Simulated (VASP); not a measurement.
# LuHg (Pm-3m) in VASP: notebook

Runs on LuHg. Level: PBEsol. Tasks: single point.

Program: VASP 6.6.1. These are calculated values, not measurements. Logs are shortened: lines on timing, memory, paths and dates and some standing lists are left out, and cuts for length are marked.

## (1) The cell of the first run

The structure is cubic, space group Pm-3m (No. 221). Conventional cell: a = 3.612 Å, b = 3.612 Å, c = 3.612 Å, α = 90.00°, β = 90.00°, γ = 90.00°. Within 4.1 Å of Lu (site symmetry m-3m) lie 8 Hg at 3.13 Å and 6 Lu at 3.61 Å. Hg (site symmetry m-3m) has 8 Lu at 3.13 Å and 6 Hg at 3.61 Å within 4.1 Å.

## (2) Single point, PBEsol (23.56 Å³/atom)

The input, INCAR:

```
SYSTEM = LuHg
PREC = Accurate
ENCUT = 520
EDIFF = 1E-6
ISMEAR = 0
SIGMA = 0.05
LREAL = .FALSE.
LASPH = .TRUE.
NELM = 60
ALGO = Normal
ISIF = 2
LWAVE = .FALSE.
LCHARG = .TRUE.
GGA = PS
LELF = .TRUE.
LVHAR = .TRUE.
NBANDS = 26
```

The input, KPOINTS:

```
regular mesh
0
G
  8 8 8
  0 0 0
```

The input, POSCAR:

```
LuHg
1.0
    3.6120547799      0.0000000000      0.0000000000
    0.0000000000      3.6120547799      0.0000000000
    0.0000000000      0.0000000000      3.6120547799
Lu Hg
1 1
Direct
    0.0000000000      0.0000000000      0.0000000000
    0.5000000000      0.5000000000      0.5000000000
```

Potentials or basis: VASP PAW PBE potentials, release 64 (Lu, Hg).

The run is started by

```bash
> cat potpaw_PBE.64/Lu/POTCAR potpaw_PBE.64/Hg/POTCAR > POTCAR
> mpirun -np 1 vasp_std > vasp.out
```

OUTCAR:

```text
SYSTEM = LuHg
   PREC = Accurate
   ENCUT = 520
   EDIFF = 1E-6
   ISMEAR = 0
   LREAL = .FALSE.
   LASPH = .TRUE.
   NELM = 60
   ISIF = 2
   GGA = PS

 ion  position               nearest neighbor table
   1  0.000  0.000  0.000-   2 3.13   2 3.13   2 3.13   2 3.13   2 3.13   2 3.13   2 3.13   2 3.13

   2  0.500  0.500  0.500-   1 3.13   1 3.13   1 3.13   1 3.13   1 3.13   1 3.13   1 3.13   1 3.13

  LATTYP: Found a simple cubic cell.
 ALAT       =     3.6120547799

  Lattice vectors:

 A1 = (   3.6120547799,   0.0000000000,   0.0000000000)
 A2 = (   0.0000000000,   3.6120547799,   0.0000000000)
 A3 = (   0.0000000000,   0.0000000000,   3.6120547799)

Analysis of symmetry for initial positions (statically):
=====================================================================
 Subroutine PRICEL returns:
 Original cell was already a primitive cell.

 Routine SETGRP: Setting up the symmetry group for a
 simple cubic supercell.

 Subroutine GETGRP returns: Found 48 space group operations
 (whereof 48 operations were pure point group operations)
 out of a pool of 48 trial point group operations.

The static configuration has the point symmetry O_h .

Analysis of symmetry for dynamics (positions and initial velocities):
=====================================================================
 Subroutine PRICEL returns:
 Original cell was already a primitive cell.

 Routine SETGRP: Setting up the symmetry group for a
 simple cubic supercell.

 Subroutine GETGRP returns: Found 48 space group operations
 (whereof 48 operations were pure point group operations)
 out of a pool of 48 trial point group operations.

The dynamic configuration has the point symmetry O_h .

 Subroutine INISYM returns: Found 48 space group operations
 (whereof 48 operations are pure point group operations),
 and found     1 'primitive' translations

----------------------------------------------------------------------------------------

                                     Primitive cell

  volume of cell :      47.1263

  direct lattice vectors                    reciprocal lattice vectors
     3.612054780  0.000000000  0.000000000     0.276850729  0.000000000  0.000000000
     0.000000000  3.612054780  0.000000000     0.000000000  0.276850729  0.000000000
     0.000000000  0.000000000  3.612054780     0.000000000  0.000000000  0.276850729

  length of vectors
     3.612054780  3.612054780  3.612054780     0.276850729  0.276850729  0.276850729

  position of ions in fractional coordinates (direct lattice)
     0.000000000  0.000000000  0.000000000
     0.500000000  0.500000000  0.500000000

  ion indices of the primitive-cell ions
   primitive index   ion index
                 1           1
                 2           2

----------------------------------------------------------------------------------------

 KPOINTS: regular mesh

Automatic generation of k-mesh.
 Grid dimensions read from file:
 generate k-points for:    8    8    8

 Generating k-lattice:

  Cartesian coordinates                     Fractional coordinates (reciprocal lattice)
     0.034606341  0.000000000  0.000000000     0.125000000  0.000000000  0.000000000
     0.000000000  0.034606341  0.000000000     0.000000000  0.125000000  0.000000000
     0.000000000  0.000000000  0.034606341     0.000000000  0.000000000  0.125000000

  Length of vectors
     0.034606341  0.034606341  0.034606341

  Shift w.r.t. Gamma in fractional coordinates (k-lattice)
     0.000000000  0.000000000  0.000000000

 Subroutine IBZKPT returns following result:
 ===========================================

 Found     35 irreducible k-points:

 Following reciprocal coordinates:
            Coordinates               Weight
  0.000000  0.000000  0.000000      1.000000
  0.125000  0.000000  0.000000      6.000000
  0.250000  0.000000  0.000000      6.000000
  0.375000  0.000000  0.000000      6.000000
  0.500000  0.000000  0.000000      3.000000
  0.125000  0.125000  0.000000     12.000000
[... 16 lines left out ...]
  0.375000  0.375000  0.125000     24.000000
  0.500000  0.375000  0.125000     24.000000
 [... further k-points ...]
   k-points           NKPTS =     35   k-points in BZ     NKDIM =     35   number of bands    NBANDS=     26
   number of dos      NEDOS =    301   number of ions     NIONS =      2
   total plane-waves  NPLWV =  21952
   dimension x,y,z NGX =    28 NGY =   28 NGZ =   28
   dimension x,y,z NGXF=    56 NGYF=   56 NGZF=   56
   ions per type =               1   1
   NGX,Y,Z   is equivalent  to a cutoff of  12.89, 12.89, 12.89 a.u.
   NGXF,Y,Z  is equivalent  to a cutoff of  25.77, 25.77, 25.77 a.u.
 SYSTEM =  LuHg
   PREC   = accura    normal or accurate (medium, high low for compatibility)
   ISTART =      0    job   : 0-new  1-cont  2-samecut
   ICHARG =      2    charge: 1-file 2-atom 10-const
   ISPIN  =      1    spin polarized calculation?
   LNONCOLLINEAR =      F non collinear calculations
   LSORBIT =      F    spin-orbit coupling
   LASPH  =      T    aspherical Exc in radial PAW
   ENCUT  =  520.0 eV  38.22 Ry    6.18 a.u.   6.72  6.72  6.72*2*pi/ulx,y,z
   NELM   =     60;   NELMIN=  2; NELMDL= -5     # of ELM steps
   EDIFF  = 0.1E-05   stopping-criterion for ELM
   LREAL  =      F    real-space projection
   EDIFFG = 0.1E-04   stopping-criterion for IOM
   NSW    =      0    number of steps for IOM
   IBRION =     -1    ionic relax: 0-MD 1-quasi-New 2-CG
   NFREE  =      0    steps in history (QN), initial steepest desc. (CG)
   ISIF   =      2    stress and relaxation
   ISYM   =      2    0-nonsym 1-usesym 2-fastsym
   POTIM  = 0.5000    time-step for ionic-motion
   TEBEG  =    0.0;   TEEND  =   0.0 temperature during run
   PSTRESS=    0.0 pullay stress
   NELECT =      37.0000    total number of electrons
   NUPDOWN=      -1.0000    fix difference up-down
   EMIN   =  10.00;   EMAX   =-10.00  energy-range for DOS
   EFERMI =   0.00;   METHOD = LEGACY
   ISMEAR =     0;   SIGMA  =   0.05  broadening in eV -4-tet -1-fermi 0-gaus
   EFERMI_NEDOS =   21; number of points for ismear=-14 and -15
   IALGO  =     38    algorithm
   IMIX   =      4    mixing-type and parameters
     AMIX     =   0.40;   BMIX     =  1.00
     AMIX_MAG =   1.60;   BMIX_MAG =  1.00
  volume/ion in A,a.u.               =      23.56       159.01
  Fermi-wavevector in a.u.,A,eV,Ry     =   1.510269  2.853995 31.033713  2.280914
  Thomas-Fermi vector in A             =   2.620482
   LORBIT       =      0    0 simple, 1 ext, 2 COOP (PROOUT), +10 PAW based schemes
   GGA     = PS    functional components
   LHFCALC =     F    Hartree Fock is set to
   AEXX    =    0.0000 exact exchange contribution
   IVDW    =     0    specifies the selected vdW correction
   LEPSILON=     F    determine dielectric tensor
   LRPA    =     F    only Hartree local field effects (RPA)
 non-spin polarized calculation
 Gauss-broadening in eV      SIGMA  =   0.05
  energy-cutoff  :      520.00
  volume of cell :       47.13
 maximum number of plane-waves:      1328
 NGX is ok and might be reduce to    28
   NGX = 13   NGY = 13   NGZ = 13

 number of electron      37.0000004 magnetization

 Free energy of the ion-electron system (eV)
  ---------------------------------------------------
  ext. energy  EPLUGINS =         0.00000000
  ---------------------------------------------------
  free energy    TOTEN  =        -6.58445331 eV

  energy without entropy =       -6.58102730  energy(sigma->0) =       -6.58274030

 E-fermi :   3.4692     XC(G=0): -11.5019

 val. band max:        3.4496631391   @ k =   0.3750   0.2500   0.1250
 cond. band min:       3.4968841398   @ k =   0.5000   0.5000   0.3750
 fundamental gap:      0.0472210007
 Fermi energy:         3.4691728251

 k-point     1 :       0.0000    0.0000    0.0000
  band No.  band energies     occupation
      1     -53.4043      2.00000
      2     -23.9853      2.00000
      3     -23.9853      2.00000
      4     -23.9853      2.00000
      5      -5.3462      2.00000
      6      -4.5233      2.00000
[... 18 lines left out ...]
     25       7.9640      0.00000
     26      10.5667      0.00000

 k-point     2 :       0.1250    0.0000    0.0000
  band No.  band energies     occupation
      1     -53.4035      2.00000
      2     -24.0127      2.00000
      3     -23.9834      2.00000
      4     -23.9834      2.00000
      5      -5.1110      2.00000
      6      -4.5011      2.00000
[... 18 lines left out ...]
     25       9.4595      0.00000
     26      11.8636      0.00000

 k-point     3 :       0.2500    0.0000    0.0000
  band No.  band energies     occupation
      1     -53.4016      2.00000
      2     -24.0781      2.00000
      3     -23.9790      2.00000
      4     -23.9790      2.00000
      5      -4.5578      2.00000
      6      -4.4469      2.00000
[... 18 lines left out ...]
     25      11.1658      0.00000
     26      13.1446      0.00000

 k-point     4 :       0.3750    0.0000    0.0000
  band No.  band energies     occupation
      1     -53.3997      2.00000
      2     -24.1425      2.00000
      3     -23.9745      2.00000
      4     -23.9745      2.00000
      5      -4.3915      2.00000
      6      -4.2560      2.00000
[... 18 lines left out ...]
     25      13.0247      0.00000
     26      13.1799      0.00000
[... 496 lines left out ...]
      1     -53.3956      2.00000
      2     -24.1512      2.00000
      3     -24.0546      2.00000
      4     -23.9888      2.00000
      5      -4.3842      2.00000
      6      -4.2233      2.00000
[... 18 lines left out ...]
     25      10.7783      0.00000
     26      12.9252      0.00000

 k-point    23 :       0.3750    0.3750    0.1250
  band No.  band energies     occupation
      1     -53.3945      2.00000
      2     -24.1190      2.00000
      3     -24.1154      2.00000
      4     -23.9852      2.00000
      5      -4.4846      2.00000
      6      -4.2361      2.00000
[... 18 lines left out ...]
     25      10.1933      0.00000
     26      12.7913      0.00000

 k-point    24 :       0.5000    0.3750    0.1250
  band No.  band energies     occupation
      1     -53.3937      2.00000
      2     -24.1416      2.00000
      3     -24.1135      2.00000
      4     -23.9826      2.00000
      5      -4.5370      2.00000
      6      -4.2421      2.00000
[... 18 lines left out ...]
     25       9.7829      0.00000
     26      12.8230      0.00000

 [... further k-points ...]

------------------------ aborting loop because EDIFF is reached ----------------------------------------

  FORCE on cell =-STRESS in cart. coord.  units (eV):
  Direction    XX          YY          ZZ          XY          YZ          ZX
  --------------------------------------------------------------------------------------
  -------------------------------------------------------------------------------------
  Total       -0.3802467     -0.3802467     -0.3802467      0.0000000      0.0000000     -0.0000000
  in kB      -12.9274565    -12.9274565    -12.9274565      0.0000000      0.0000000     -0.0000000
  external PRESSURE =     -12.9274565 kB  Pullay stress =       0.0000000 kB

 VOLUME and BASIS-vectors are now :
 -----------------------------------------------------------------------------
  energy-cutoff  :      520.00
  volume of cell :       47.13
      direct lattice vectors                 reciprocal lattice vectors
     3.612054780  0.000000000  0.000000000     0.276850729  0.000000000  0.000000000
     0.000000000  3.612054780  0.000000000     0.000000000  0.276850729  0.000000000
     0.000000000  0.000000000  3.612054780     0.000000000  0.000000000  0.276850729

 POSITION                                       TOTAL-FORCE (eV/Angst)
 -----------------------------------------------------------------------------------
      0.00000      0.00000      0.00000         0.000000      0.000000      0.000000
      1.80603      1.80603      1.80603         0.000000      0.000000      0.000000
 -----------------------------------------------------------------------------------
    total drift:                               -0.000000      0.000000      0.000000

  FREE ENERGIE OF THE ION-ELECTRON SYSTEM (eV)
  ---------------------------------------------------
  free  energy   TOTEN  =        -6.5844533054 eV

  energy  without entropy=       -6.5810273000  energy(sigma->0) =       -6.58274030
```

It took 57 s on 1 thread of Intel Xeon 8259CL, shared host; peak memory 0.2 GiB.

Results:

```
Free energy            : -6.5845 eV
Pressure               : -1.3 GPa
Band gap on the k mesh : zero (an odd number of electrons rules out a gap without spin polarisation)
```

Caveat: the PAW data sets were made with another functional, which shifts forces and pressure a little; spin-orbit coupling is left out, which moves the levels of the heavy elements.

## (3) Single point, PBEsol (24.03 Å³/atom)

This run uses another cell than the first one, of 24.03 Å³/atom.

The input, INCAR:

```
SYSTEM = LuHg
PREC = Accurate ; ENCUT = 520
EDIFF = 1E-7 ; ISMEAR = 0
SIGMA = 0.05 ; LREAL = .False.
LASPH = .True. ; NELM = 100
ALGO = Normal ; ISIF = 2
LWAVE = .False. ; LCHARG = .False.
GGA = PS ; NBANDS = 26
```

The input, KPOINTS:

```
regular mesh
0
Gamma
  8 8 8
  0 0 0
```

The input, POSCAR:

```
LuHg
1.0
    3.6355103383      0.0000000000      0.0000000000
    0.0000000000      3.6355103383      0.0000000000
    0.0000000000      0.0000000000      3.6355103383
Lu Hg
1 1
Direct
    0.0000000000      0.0000000000      0.0000000000
    0.5000000000      0.5000000000      0.5000000000
```

Potentials or basis: VASP PAW PBE potentials, release 64 (Lu, Hg).

The run is started by

```bash
> cat potpaw_PBE.64/Lu/POTCAR potpaw_PBE.64/Hg/POTCAR > POTCAR
> mpirun -np 1 vasp_std > vasp.out
```

It took 60 s on 1 thread of Intel Xeon 8259CL, shared host; peak memory 0.2 GiB.

It converged, with:

| Item | Value |
| --- | --- |
| Free energy | -6.5732 eV |
| Pressure | -2.7 GPa |
| Band gap on the k mesh | zero (an odd number of electrons rules out a gap without spin polarisation) |

Levels at points of the mesh, in eV from the Fermi level:
| k point | band 15 | band 16 | band 17 | band 18 | band 19 | band 20 | band 21 | band 22 | band 23 | band 24 |
| --- | --- | --- | --- | --- | --- | --- | --- | --- | --- | --- |
| (0.00, 0.00, 0.00) | -5.58 | -5.58 | -5.56 | 0.44 | 0.44 | 4.33 | 4.33 | 4.33 | 4.42 | 4.42 |
| (0.50, 0.00, 0.00) | -5.54 | -5.51 | -5.11 | -4.47 | 0.16 | 1.24 | 1.24 | 4.05 | 5.12 | 8.82 |
| (0.50, 0.50, 0.00) | -5.55 | -5.55 | -4.57 | -0.91 | -0.91 | 0.27 | 3.27 | 3.27 | 5.39 | 5.89 |
| (0.50, 0.50, 0.50) | -5.56 | -5.56 | -2.01 | -2.01 | -2.01 | -1.68 | 5.09 | 5.09 | 5.09 | 5.54 |

Caveat: the PAW data sets were made with another functional, which shifts forces and pressure a little; spin-orbit coupling is left out, which moves the levels of the heavy elements.
